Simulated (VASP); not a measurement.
A convergence study with VASP on BN (zinc blende): one setting is varied, all else stays as given below, so the limit is that of these other settings.

```xyz
2
Lattice="0.0000 1.8075 1.8075 1.8075 0.0000 1.8075 1.8075 1.8075 0.0000" Properties=species:S:1:pos:R:3 pbc="T T T"
B      0.0000     0.0000     0.0000
N      0.9038     0.9038     0.9038
```

Method: PBEsol GGA, VASP's PBE PAW potentials (set 64) (plane waves; VASP). The tightest run used: 700 eV cut-off, 18×18×18 Monkhorst-Pack mesh, Gaussian smearing of 0.050 eV, potentials B N.

| setting | E (eV/atom) | pressure (GPa) | irreducible k-points |
|---|---|---|---|
| 1×1×1 mesh | 3.4999 | 259.72 | 1 |
| 2×2×2 mesh | -9.1429 | -2.36 | 2 |
| 3×3×3 mesh | -8.9857 | 0.81 | 4 |

Q: These are the cheaper rows. Estimate the results at 18×18×18 mesh, and how far the last row shown lies from them.

A: 
```
quantity        tightest run  last row shown is off by
--------------  ------------  ------------------------
E (eV/atom)          -9.1773                    0.1915
pressure (GPa)         -2.62                      3.43
```

The compound is BN in the zinc blende structure. The cell was not relaxed at this level.
